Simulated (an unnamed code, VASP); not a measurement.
# CsPbCl3 in two plane-wave programs, part 2 of 2

Wanted: the spread between two codes on one cell, functional and k mesh. The cell is generated by rule, not measured, and may not be a known phase. The cell is taken from a series of runs on this material, whose earlier steps may have relaxed, scaled, displaced or heated it; both programs get it as it stands.

VASP 6.6.1 and the unnamed code.

So far: Set-up; VASP: relaxation of cell and atoms, PBEsol.

The structure was built from a prototype and need not be the compound's stable phase.

## 3. The unnamed code: relaxation of cell and atoms, PBEsol

Level of this step: the unnamed code beside VASP: Kohn-Sham DFT, plane waves, PBEsol (unnamed code).

The unnamed code runs on its PAW soft_1 files.

The same cell, functional and mesh now go to the unnamed code, which takes its cutoff from its data sets.

Input file input.yaml:

```yaml
crystal:
  lattice:
    - [-3.8875140237, 3.8875140237, 5.6922219697]
    - [3.8875140237, -3.8875140237, 5.6922219697]
    - [3.8875140237, 3.8875140237, -5.6922219697]
  atoms:
    - { symbol: Cs, position: [0.7593671661, 0.25, 0.5093671661] }
    - { symbol: Cs, position: [0.2406328339, 0.75, 0.4906328339] }
    - { symbol: Pb, position: [0.0, 0.0, 0.0] }
    - { symbol: Pb, position: [0.5, 0.5, 0.0] }
    - { symbol: Cl, position: [0.8080270811, 0.3080270811, 0.1274937684] }
    - { symbol: Cl, position: [0.1919729189, 0.6919729189, 0.8725062316] }
    - { symbol: Cl, position: [0.2319936341, 0.25, -0.0180063659] }
    - { symbol: Cl, position: [0.7680063659, 0.75, 0.0180063659] }
    - { symbol: Cl, position: [0.3194666873, 0.1919729189, 0.5] }
    - { symbol: Cl, position: [0.6805333127, 0.8080270811, 0.5] }
kpoints:
  mp_grid: { grid: [6, 6, 6] }
hamiltonian:
  xc: pbesol
  pseudopotentials: { kind: paw, paw: { folder: soft_1 }, xc_functional: pbe }
scf:
  occupations: { method: fixed }
output:
  forces: true
  stress: true
  eigenvalues: true
relax:
  adjacent_minimum: "off"
  f_tol: 0.002
  max_steps: 120
  cell: { stress_tol: 0.03 }
```

Started as:

```
dft run input.yaml --threads 4 --pin off --max-ram 16384MiB --backend cpu --events-out ev --progress --plain --runs-dir out
```

Numbers of over 12 decimals in the logs are rounded to 6 here.

Output:

```text
Engine: dft, aarch64-unknown-linux-gnu
Pseudopotentials: kind: paw
Pseudopotential: Cs, paw, valence charge 9, recommended cutoff 420 eV (normal), soft_1/Cs.paw
Pseudopotential: Pb, paw, valence charge 14, recommended cutoff 420 eV (normal), soft_1/Pb.paw
Pseudopotential: Cl, paw, valence charge 7, recommended cutoff 420 eV (normal), soft_1/Cl.paw
Functional definition: PBEsol
  exchange = pbesol_x
  correlation = pbesol_c
Crystal: 10 atoms, lattice volume = 344.101 Å³
Basis set: ecut = 420 eV, 6695 PW (Γ), exchange–correlation on 108×108×108 points (8 copies of the dense FFT grid, shifted against one another)
Bands: 54, of which v1, the nominal top of the filled ones, is band 44 counted from 1 (43 counted from 0)
Symmetry: 4 space group operations
Space group: C2/c (ITA 15), of the structure as read, at distance tolerance 7.0e-5 Å
k-points: 68 of 216
Non-local potential: Cs, projectors of the file, l = 0: 3, l = 1: 2, l = 2: 2, l = 3: 2
Non-local potential: Pb, projectors of the file, l = 0: 2, l = 1: 2, l = 2: 2, l = 3: 1
Non-local potential: Cl, projectors of the file, l = 0: 2, l = 1: 2, l = 2: 1
PAW form: soft (Blöchl's): semilocal exchange-correlation on the pseudo side does not see the compensation charge
PAW frozen core: Cs, regenerated for the run's functional, and the local potential with it (the file was generated under x = pbe(κ = 0.804, μ = 0.219515), c = pbe(β = 0.066725))
PAW frozen core: Pb, regenerated for the run's functional, and the local potential with it (the file was generated under x = pbe(κ = 0.804, μ = 0.219515), c = pbe(β = 0.066725))
PAW frozen core: Cl, regenerated for the run's functional, and the local potential with it (the file was generated under x = pbe(κ = 0.804, μ = 0.219515), c = pbe(β = 0.066725))
PAW one-centre angular grid: Cs, 194 points (default); XC on 64 Gauss nodes
PAW one-centre angular grid: Pb, 590 points (default); XC on 64 Gauss nodes
PAW one-centre angular grid: Cl, 110 points (default); XC on 64 Gauss nodes
Initial density: superposition of atomic densities (chi_scale 0.1, normalization cell, long waves kept (reshape's long-wave potential 0.00 eV rms))
Initial wavefunctions: pseudopotential atomic-orbital guess
Functional: x = pbesol(κ = 0.804, μ = 0.123457), c = pbesol(β = 0.046)
SCF iter   1: F=—  HF=-41068.602442 eV  |F-HF|=—  |Δ(HF+E_count)|=         —  Δρ=2.51e-2  dr2=5.20e0  ethr=3.10e-3  ⟨swp⟩=6.0  Hψ=13883  notcnv=0  defer=459
preconditioner: auto → Resta (q_TF=auto, 2.174 Å⁻¹)  ε∞=3.1  [insulator: Δε(μ)=1.838 eV  Ē_g=12.787 eV  n_scr=58 (ndim 8)  ℏωp=18.3 eV  f_vac=0.011  ε∞_Penn≈3.1]
SCF iter   2: F=—  HF=-41066.871919 eV  |F-HF|=—  |Δ(HF+E_count)|=    1.73e0  Δρ=1.15e-2  dr2=1.58e0  ethr=3.10e-3  ⟨swp⟩=3.7  Hψ=6897  notcnv=0  defer=472
SCF iter   3: F=—  HF=-41066.137475 eV  |F-HF|=—  |Δ(HF+E_count)|=   7.34e-1  Δρ=3.45e-3  dr2=9.96e-2  ethr=1.80e-3  ⟨swp⟩=4.2  Hψ=7070  notcnv=0  defer=518
SCF iter   4: F=—  HF=-41066.108115 eV  |F-HF|=—  |Δ(HF+E_count)|=   2.94e-2  Δρ=1.21e-3  dr2=6.95e-3  ethr=1.13e-4  ⟨swp⟩=3.6  Hψ=6642  notcnv=0  defer=529
SCF iter   5: F=—  HF=-41066.110584 eV  |F-HF|=—  |Δ(HF+E_count)|=   2.47e-3  Δρ=2.11e-4  dr2=1.73e-4  ethr=7.89e-6  ⟨swp⟩=3.7  Hψ=5425  notcnv=0  defer=544
SCF iter   6: F=—  HF=-41066.110818 eV  |F-HF|=—  |Δ(HF+E_count)|=   2.34e-4  Δρ=3.62e-5  dr2=5.73e-6  ethr=1.97e-7  ⟨swp⟩=2.0  Hψ=6334  notcnv=0  defer=543
SCF iter   7: F=—  HF=-41066.110752 eV  |F-HF|=—  |Δ(HF+E_count)|=   6.58e-5  Δρ=1.57e-5  dr2=1.27e-6  ethr=6.52e-9  ⟨swp⟩=2.0  Hψ=5838  notcnv=0  defer=511
SCF iter   8: F=-41066.110753 eV  HF=-41066.110753 eV  |F-HF|=5.87e-8  |Δ(HF+E_count)|=   9.21e-8  Δρ=3.16e-6  dr2=5.70e-8  ethr=1.14e-10  ⟨swp⟩=18.5  Hψ=28334  notcnv=0
SCF 1 converged in 8 iterations: F = -41066.110753 eV  dr2 = 5.70e-8
  greatest PAW one-centre occupation: 0.982 electrons in one spin orbital (limit 2), on the Pb atom at site 3 (counted from 0), in its partial waves of l = 2
relax step   1: F+E_penalty+E_count = -41066.11075258 eV  Δ(F+E_penalty+E_count) = +0.000e0 eV  max|allowed force component| = 3.080e-3 eV/Å  Δτ_max = 0.0000 Å  P = -0.005 GPa  Ω = 344.101 Å³  (8 SCF iters, dr2 threshold 1.00e-7 eV, accepted)
[...]
relax step   8: F+E_penalty+E_count = -41066.11183039 eV  Δ(F+E_penalty+E_count) = -3.833e-6 eV  max|allowed force component| = 3.289e-4 eV/Å  Δτ_max = 0.0027 Å  P = +0.001 GPa  Ω = 344.429 Å³  energy of the carried Pulay correction = -1.599e-5 eV  (7 SCF iters, accepted)
[...]
relax step   9: F+E_penalty+E_count = -41066.11184938 eV  Δ(F+E_penalty+E_count) = -1.899e-5 eV  max|allowed force component| = 3.299e-4 eV/Å  Δτ_max = 0.0000 Å  P = +0.001 GPa  Ω = 344.429 Å³  stress off target by 4.76e-3 GPa  SCF on the basis re-selected at this cell (its energy is not comparable with the rows above)  (5 SCF iters)
basis re-selected at this cell: Δ(F+E_penalty+E_count) = -1.899e-5 eV, ΔP = -0.000 GPa vs the last step (what re-selecting the basis moved, of the pressure what is left beyond the Pulay correction that the steps carried, after the strain that the cell walked since its last selection, with what the two solves' SCF thresholds leave and, on support functions, any second-order correction that the steps lacked; it is no m [...]
SCF converged after 5 iterations
Free energy (F): -41066.111849 eV
Harris-Foulkes:  -41066.111849 eV  (|F-HF|=7.28e-12)
Internal energy: -41066.111849 eV  (E = F + TS)
E sigma→0 (E₀):  -41066.111849 eV
Fermi energy:    3.782180 eV
--- Per-component energies (eV) ---
  E_band       = -458.621510
  E_kinetic    = 1785.677236
  E_local      = -5042.541436  (includes V_loc(G=0)·N_el)
  E_nonlocal   = 851.961888
  E_hartree    = 1880.113068
  E_xc         = -1405.464538
  E_vxc        = -1249.871812  (∫ρ·V_xc dr)
  E_paw        = -34282.588887  (= ΣΔE_a)
  E_vpaw       = -564.074168  (= ΣTr[D̂ρ^β])
  E_aug_tail   = 0.000640  (compensation charges beyond the density's cutoff)
  E_ewald      = -4854.153082
  E_core_change = 0.883262  (= ΣΔE_core)
  E_smearing   = -0.000000  (= −TS)
  E_closure    = -0.000000  (closes the sum)
  Σ components = -41066.111849   (vs F -41066.111849, Δ=0.00e0)
--- Forces (eV/Å), atoms counted from 1 ---
  atom   1  Cs     0.00000000    -0.00017273     0.00000000
  atom   2  Cs    -0.00000000     0.00017273     0.00000000
  atom   3  Pb     0.00000000    -0.00000000    -0.00000000
  atom   4  Pb    -0.00000000     0.00000000     0.00000000
  atom   5  Cl    -0.00002640    -0.00010597    -0.00032994
  atom   6  Cl     0.00002640     0.00010597     0.00032994
  atom   7  Cl     0.00000000    -0.00001288     0.00000000
  atom   8  Cl    -0.00000000     0.00001288     0.00000000
  atom   9  Cl     0.00002640    -0.00010597     0.00032994
  atom  10  Cl    -0.00002640     0.00010597    -0.00032994
  max |Σ_I F_I| component: 0.00e0 eV/Å
--- Stress (GPa, compression-positive) ---
        0.004321       0.000000      -0.001542
        0.000000       0.000126      -0.000000
       -0.001542      -0.000000      -0.000625
  P = ⅓ Tr σ = 0.0013 GPa (0.013 kbar)
--- Band table (eV; the first three rows and the last of 68) ---
  k-point 0: bands = [... 40 lower, 1.8133, 1.8512, 1.8856, 3.7822, 5.9024, 6.1055, 6.1733, 7.6973, ... 6 higher]
  k-point 1: bands = [... 40 lower, 1.7632, 1.8560, 1.9596, 3.4587, 6.0177, 6.2156, 6.8491, 7.9611, ... 6 higher]
  k-point 2: bands = [... 40 lower, 1.6887, 1.8688, 2.0234, 3.1410, 6.2476, 6.4013, 7.5361, 8.0374, ... 6 higher]
  k-point 67: bands = [... 40 lower, 1.7346, 1.8098, 2.4631, 3.0785, 6.5148, 6.5387, 6.8213, 8.7840, ... 6 higher]
--- Relaxed structure (8 steps of the walk, 8 accepted, 1 SCFs on fresh bases) ---
  F+E_penalty+E_count = -41066.11184938 eV   max|allowed force component| = 3.299e-4 eV/Å   (the final SCF, on the basis selected at the relaxed cell)
  cell:  # Å, volume = 344.4294 Å³
    - [-3.875238, 3.925414, 5.683053]
    - [3.854273, -3.925414, 5.668734]
    - [3.875238, 3.925414, -5.683053]
  atoms:
    - { symbol: Cs, position: [0.763288, 0.250000, 0.513288] }
    - { symbol: Cs, position: [0.236712, 0.75, 0.486712] }
    - { symbol: Pb, position: [0, 0, 0] }
    - { symbol: Pb, position: [0.500000, 0.500000, -1.734723475976807e-17] }
    - { symbol: Cl, position: [0.802116, 0.303819, 0.123825] }
    - { symbol: Cl, position: [0.197884, 0.696181, 0.876175] }
    - { symbol: Cl, position: [0.224070, 0.250000, -0.025930] }
    - { symbol: Cl, position: [0.775930, 0.75, 0.025930] }
    - { symbol: Cl, position: [0.320006, 0.196181, 0.498297] }
    - { symbol: Cl, position: [0.679994, 0.803819, 0.501703] }
```

Elapsed: 3.4 min, on 4 threads of Arm Neoverse V1, shared host; peak memory 1.4 GiB.

## 4. Side by side

Known differences besides the potentials themselves: fixed occupations in the unnamed code, narrow Gaussian smearing in VASP; the cutoff is 420 eV in the unnamed code and 500 eV in VASP; the unnamed code makes its cores anew for this functional, VASP keeps those of its PBE data sets; the unnamed code adds a Pulay correction to the stress that steers its cell, VASP none. Total energies have different zeros and are not compared.

Both answers:

```tsv
quantity	unnamed code	VASP	difference
volume (Å³)	344.43	343.75	+0.20 %
edge a after relaxation, in the typed setting (Å)	7.920	7.918	+0.02 %
edge b after relaxation, in the typed setting (Å)	7.899	7.900	+0.00 %
```

## 5. Results

```yaml
difference_in_volume_relaxation_of_cell_and_atoms_pbesol: 0.20 %
```

What this shows: The difference in volume is 0.20 % (relaxation of cell and atoms, PBEsol), within the 1.2 % picked in this series as the mark of a large difference, as far as the stopping tolerances let one tell. Such differences can come from data sets, numerical settings and the points named under the comparisons, not from the functional's error against experiment.

[Lines on the potential files, build, host, timing and source positions are cut from VASP's logs without a mark.]

[Logs are printed without paths, hosts, clocks, repeated set-up lines and the standing remarks that a program may print on its own settings, such as how far it seeks lower states.]

[Hosts, paths, dates, database ids (printed as entryN), source tags and the programs' standing remarks are cut or masked in the printed files.]

[VASP runs that did not converge can be left out without a line of their own.]
